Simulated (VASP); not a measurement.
These are HSEsol screened hybrid, VASP's PBE PAW potentials (set 64) (plane waves; VASP) values and carry that method's errors.

A VASP calculation is set up with these files.

**KPOINTS**
```
Automatic
0
Gamma
 6 6 6
0 0 0
```

INCAR:
```
SYSTEM = Sn
PREC = Accurate
ENCUT = 520
EDIFF = 1E-6
NELM = 60
ALGO = Normal
LREAL = .FALSE.
LASPH = .TRUE.
ISMEAR = 0
SIGMA = 0.05
GGA = PS
HFSCREEN = 0.2
AEXX = 0.25
LHFCALC = .TRUE.
PRECFOCK = Fast
ISYM = 3
LMAXMIX = 4
LWAVE = .FALSE.
LCHARG = .FALSE.
ISIF = 2
```

POSCAR:
```
Sn
1
    0.0000000000     3.2932782929     3.2932782929
    3.2932782929     0.0000000000     3.2932782929
    3.2932782929     3.2932782929     0.0000000000
Sn
2
Direct
  0.0000000000   0.0000000000   0.0000000000
  0.2500000000   0.2500000000   0.2500000000
```

POTCAR, in this order: Sn_d (PBE.64 set). Program: vasp_std. Read from the step before: WAVECAR.

What VASP printed:

File OUTCAR:
```
 ion  position               nearest neighbor table
   1  0.000  0.000  0.000-   2 2.85   2 2.85   2 2.85   2 2.85
   2  0.250  0.250  0.250-   1 2.85   1 2.85   1 2.85   1 2.85
  LATTYP: Found a face centered cubic cell.
 ALAT       =     6.5865565858
 Subroutine PRICEL returns:
 Original cell was already a primitive cell.
 Subroutine GETGRP returns: Found 48 space group operations
The static configuration has the point symmetry T_d .
 The point group associated with its full space group is O_h .
The dynamic configuration has the point symmetry T_d .
 Subroutine INISYM returns: Found 48 space group operations
 Subroutine IBZKPT returns following result:
 Found     16 irreducible k-points:

 Following reciprocal coordinates:
            Coordinates               Weight
  0.000000  0.000000  0.000000      1.000000
  0.166667  0.000000  0.000000      8.000000
  0.333333  0.000000  0.000000      8.000000
  0.500000  0.000000  0.000000      4.000000
  0.166667  0.166667  0.000000      6.000000
  0.333333  0.166667  0.000000     24.000000
  0.500000  0.166667  0.000000     24.000000
 -0.333333  0.166667  0.000000     24.000000
...
```

### OSZICAR
```
       N       E                     dE             d eps       ncg     rms          rms(c)
DAV:   1    -0.955842218689E+01   -0.95584E+01   -0.40347E-01   588   0.498E+00    0.794E-01
DAV:   2    -0.956572703502E+01   -0.73048E-02   -0.22600E-02   710   0.109E+00    0.654E-01
DAV:   3    -0.956596402916E+01   -0.23699E-03   -0.82774E-04   764   0.194E-01    0.408E-01
DAV:   4    -0.956599089469E+01   -0.26866E-04   -0.60151E-05   734   0.562E-02    0.249E-01
DAV:   5    -0.956600076328E+01   -0.98686E-05   -0.76063E-06   610   0.234E-02    0.151E-01
DAV:   6    -0.956600495558E+01   -0.41923E-05   -0.32375E-06   504   0.155E-02    0.917E-02
DAV:   7    -0.956600697458E+01   -0.20190E-05   -0.13319E-06   336   0.119E-02    0.556E-02
DAV:   8    -0.956600796495E+01   -0.99037E-06   -0.67843E-07   302   0.921E-03
   1 F= -.95660080E+01 E0= -.95658294E+01  d E =-.357089E-03
```

File OUTCAR:
```
------------------------ aborting loop because EDIFF is reached ----------------------------------------
  FORCE on cell =-STRESS in cart. coord.  units (eV):
  Direction    XX          YY          ZZ          XY          YZ          ZX
  --------------------------------------------------------------------------------------
  Total       -0.9006580     -0.9006580     -0.9006580      0.0000000      0.0000000     -0.0000000
  in kB      -20.2001789    -20.2001789    -20.2001789      0.0000000      0.0000000     -0.0000000
  external PRESSURE =     -20.2001789 kB  Pullay stress =       0.0000000 kB
  volume of cell :       71.44
      direct lattice vectors                 reciprocal lattice vectors
     0.000000000  3.293278293  3.293278293    -0.151824400  0.151824400  0.151824400
     3.293278293  0.000000000  3.293278293     0.151824400 -0.151824400  0.151824400
     3.293278293  3.293278293  0.000000000     0.151824400  0.151824400 -0.151824400
 POSITION                                       TOTAL-FORCE (eV/Angst)
 -----------------------------------------------------------------------------------
      0.00000      0.00000      0.00000        -0.000000     -0.000000     -0.000000
      1.64664      1.64664      1.64664         0.000000      0.000000      0.000000
 -----------------------------------------------------------------------------------
    total drift:                                0.000000      0.000000      0.000000
  FREE ENERGIE OF THE ION-ELECTRON SYSTEM (eV)
  ---------------------------------------------------
  free  energy   TOTEN  =        -9.5660079650 eV

  energy  without entropy=       -9.5656508762  energy(sigma->0) =       -9.56582942

  exchange ACFDT corr.  =         0.00000000  see jH, gK, PRB 81, 115126
```
(Selected blocks of OUTCAR.)

The compound is Sn in the diamond structure, grey tin, stable below 13 °C. This cell is one point of a volume scan, at 0.97 of the reference volume. The cell's shape comes from a PBE relaxation.
